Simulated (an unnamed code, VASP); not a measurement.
## Sr2TeO: VASP beside the unnamed code

File INCAR:

```
SYSTEM = Sr2TeO
  PREC = Accurate
  ENCUT = 600
  EDIFF = 1E-6
  ISMEAR = 0
  SIGMA = 0.02
  LREAL = .FALSE.
  LASPH = .TRUE.
  NELM = 100
  ALGO = Fast
  ISIF = 3
  LWAVE = .FALSE.
  LCHARG = .FALSE.
  GGA = PE
  IBRION = 2
  NSW = 100
  EDIFFG = -0.01
```

The input KPOINTS:

```
Automatic mesh
0
G
  6 6 6
  0 0 0
```

POSCAR

```
Sr2TeO
1.0
    5.0324616450      0.0000000000      0.0000000000
    0.0000000000      5.0324616450      0.0000000000
    0.0000000000      0.0000000000      4.5853695973
Sr Te O
2 1 1
Direct
    0.5000000000      0.0000000000      0.0000000000
    0.0000000000      0.5000000000      0.0000000000
    0.5000000000      0.5000000000      0.5000000000
    0.0000000000      0.0000000000      0.0000000000
```

Input for the unnamed code:

```yaml
crystal:
  lattice:
    - [5.032461645, 0.0, 0.0]
    - [0.0, 5.032461645, 0.0]
    - [0.0, 0.0, 4.5853695973]
  atoms:
    - { symbol: Sr, position: [0.5, 0.0, 0.0] }
    - { symbol: Sr, position: [0.0, 0.5, 0.0] }
    - { symbol: Te, position: [0.5, 0.5, 0.5] }
    - { symbol: O, position: [0.0, 0.0, 0.0] }
basis:
  ecutwfc: 420
kpoints:
  mp_grid: { grid: [6, 6, 6] }
hamiltonian:
  xc: pbe
scf:
  occupations: { method: gaussian, width: 0.02 }
output:
  forces: true
  stress: true
  eigenvalues: true
  write_density: true
  write_potential: true
  elf: true
  volumetric_format: npy
relax:
  adjacent_minimum: "off"
  f_tol: 0.01
  max_steps: 80
  cell: { stress_tol: 0.05 }
```

Change from the starting cell: species swapped into the SrFeO2 type (P4/mmm, No. 123).

Alike in both runs: task relaxation of cell and atoms; functional PBE; k mesh 6 × 6 × 6; occupations gaussian, width 0.02 eV; no spin polarisation.

|  | VASP | unnamed code |
| --- | --- | --- |
| version | VASP 6.6.1 | unnamed code |
| potentials or method | VASP PAW PBE potentials, release 64 (Sr_sv, Te, O) | scalar-relativistic, plane waves, PAW |
| plane-wave cutoff (eV) | 600 | 420 |
| valence electrons in the cell | 32 | 42 |

The unnamed code gave:

| Item | Value |
| --- | --- |
| gap on the k mesh at the Fermi level, each at its own relaxed structure (eV) | 1.34 |
| relaxed volume (Å³/atom) | 29.07 |
| relaxed cell length with the largest relative difference (Å) | 5.034 |

Task: Estimate VASP's values.

Result: gap on the k mesh at the Fermi level, each at its own relaxed structure (eV): 1.31; relaxed volume (Å³/atom): 29.18; relaxed cell length with the largest relative difference (Å): 5.044.

The two sets of potentials don't hold the same shells in valence.

Caveats: spin-orbit coupling is left out, which moves the levels of the heavy elements. A k mesh can miss the band edges.

How long it took:

|  | VASP | unnamed code |
| --- | --- | --- |
| wall time | not given | 22 s |
| run on | 1 core | 1 thread |
| processor | Intel Xeon 6975P-C (Granite Rapids) | Arm Neoverse V2 |
| launch command | `mpirun -np 1 vasp_std > vasp.out` | `dft run input.yaml --threads 1 --pin off --max-ram 2048MiB --backend cpu --events-out ev --progress --plain --runs-dir out` |

Each time is that of a single run on a shared host, so it is rough. The unnamed code's time covers its whole relaxation, of 3 steps. The unnamed code was a development build. These times show the scale of the cost.
